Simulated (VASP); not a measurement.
Level of theory: RPBE GGA, VASP's PBE PAW potentials (set 64) (plane waves; VASP).

Input for VASP

INCAR:
```
! general
SYSTEM =NbN
PREC   =Accurate
ENCUT  =520
LREAL  =.False.
LASPH  =.True.

! electronic loop
EDIFF  =1E-6
NELM   =100
ALGO   =Normal
LMAXMIX=4

! smearing
ISMEAR =1
SIGMA  =0.1

! functional
GGA    =RP

! ions
IBRION =2
NSW    =60
ISIF   =3
EDIFFG =-0.01

! output
LWAVE  =.False.
LCHARG =.False.
```

**POSCAR**
```
NbN
1
    0.0000000000     2.2193156701     2.2193156701
    2.2193156701     0.0000000000     2.2193156701
    2.2193156701     2.2193156701    -0.0000000000
Nb N
1 1
Direct
  0.0000000000   0.0000000000   0.0000000000
  0.5000000000   0.5000000000   0.5000000000
```

KPOINTS:
```
Automatic mesh
0
Gamma
13 13 13
0 0 0
```

POTCAR, in this order: Nb_sv N (PBE.64 set). Program: vasp_std.

What VASP printed:

**OSZICAR**
```
       N       E                     dE             d eps       ncg     rms          rms(c)
DAV:   1     0.170020620565E+03    0.17002E+03   -0.10367E+04  2184   0.145E+03
DAV:   2    -0.125315686027E+02   -0.18255E+03   -0.17584E+03  2549   0.499E+02
DAV:   3    -0.222515701709E+02   -0.97200E+01   -0.93427E+01  3040   0.984E+01
DAV:   4    -0.228552625069E+02   -0.60369E+00   -0.60218E+00  3342   0.246E+01
DAV:   5    -0.228763960408E+02   -0.21134E-01   -0.21091E-01  3145   0.359E+00    0.123E+01
DAV:   6    -0.196451935702E+02    0.32312E+01   -0.15670E+01  3519   0.379E+01    0.450E+00
DAV:   7    -0.194981667113E+02    0.14703E+00   -0.85687E-01  3202   0.102E+01    0.261E+00
DAV:   8    -0.194880308372E+02    0.10136E-01   -0.17920E-01  3112   0.483E+00    0.827E-01
DAV:   9    -0.194844679926E+02    0.35628E-02   -0.32454E-02  3033   0.197E+00    0.462E-01
DAV:  10    -0.194847358759E+02   -0.26788E-03   -0.20192E-03  3225   0.589E-01    0.140E-01
DAV:  11    -0.194846493897E+02    0.86486E-04   -0.64108E-04  3080   0.260E-01    0.379E-02
DAV:  12    -0.194846511002E+02   -0.17105E-05   -0.39641E-05  2837   0.708E-02    0.772E-03
DAV:  13    -0.194846509714E+02    0.12877E-06   -0.28070E-06  2434   0.248E-02
   1 F= -.19484651E+02 E0= -.19484886E+02  d E =-.194847E+02
```

### OUTCAR
```
------------------------ aborting loop because EDIFF is reached ----------------------------------------
  FORCE on cell =-STRESS in cart. coord.  units (eV):
  Direction    XX          YY          ZZ          XY          YZ          ZX
  --------------------------------------------------------------------------------------
  Total       -0.0019273     -0.0019273     -0.0019273     -0.0000000     -0.0000000      0.0000000
  in kB       -0.1412480     -0.1412480     -0.1412480     -0.0000000     -0.0000000      0.0000000
  external PRESSURE =      -0.1412480 kB  Pullay stress =       0.0000000 kB
  volume of cell :       21.86
      direct lattice vectors                 reciprocal lattice vectors
     0.000000000  2.219315670  2.219315670    -0.225294674  0.225294674  0.225294674
     2.219315670  0.000000000  2.219315670     0.225294674 -0.225294674  0.225294674
     2.219315670  2.219315670  0.000000000     0.225294674  0.225294674 -0.225294674
  FREE ENERGIE OF THE ION-ELECTRON SYSTEM (eV)
  ---------------------------------------------------
  free  energy   TOTEN  =       -19.4846509714 eV

  energy  without entropy=      -19.4853556148  energy(sigma->0) =      -19.48488585

 reached required accuracy - stopping structural energy minimisation
```
(Selected blocks of OUTCAR.)

OUTCAR:
```
 val. band max:       13.5919859680   @ k =  -0.3077   0.0769   0.0000

 cond. band min:      13.6326678912   @ k =   0.3077   0.0000   0.0000


 Fermi energy:        13.6322041699

 k-point     1 :       0.0000    0.0000    0.0000
  band No.  band energies     occupation
      1     -42.8625      2.00000
      2     -18.5433      2.00000
      3     -18.5433      2.00000
      4     -18.5433      2.00000
      5      -3.8905      2.00000
      6      10.3532      2.00000
      7      10.3532      2.00000
      8      10.3532      2.00000
      9      11.6701      2.00000
     10      11.6701      2.00000
     11      11.6701      2.00000
     12      13.4571      2.03278
     13      13.4571      2.03278

 k-point     2 :       0.0769    0.0000    0.0000
  band No.  band energies     occupation
      1     -42.8558      2.00000
      2     -18.6013      2.00000
      3     -18.5480      2.00000
      4     -18.5480      2.00000
      5      -3.7696      2.00000
      6       9.6949      2.00000
      7       9.8538      2.00000
      8       9.8538      2.00000
      9      11.8744      2.00000
     10      11.8744      2.00000
     11      12.0056      2.00000
     12      14.0269     -0.00000
     13      14.0269     -0.00000

 k-point     3 :       0.1538    0.0000    0.0000
  band No.  band energies     occupation
      1     -42.8373      2.00000
      2     -18.7593      2.00000
      3     -18.5615      2.00000
      4     -18.5615      2.00000
      5      -3.4308      2.00000
      6       8.4984      2.00000
      7       8.9702      2.00000
      8       8.9702      2.00000
      9      12.3179      2.00000
     10      12.3179      2.00000
     11      12.4607      2.00000
     12      15.2633     -0.00000
     13      15.2633     -0.00000

 k-point     4 :       0.2308    0.0000    0.0000
  band No.  band energies     occupation
      1     -42.8110      2.00000
      2     -18.9752      2.00000
      3     -18.5804      2.00000
...
```

The compound is NbN in the rock salt structure, the cubic δ form, which competes with hexagonal ones. It was relaxed first. The start is the result of an earlier pass. VASP warned that the highest band is occupied, so more bands are needed.
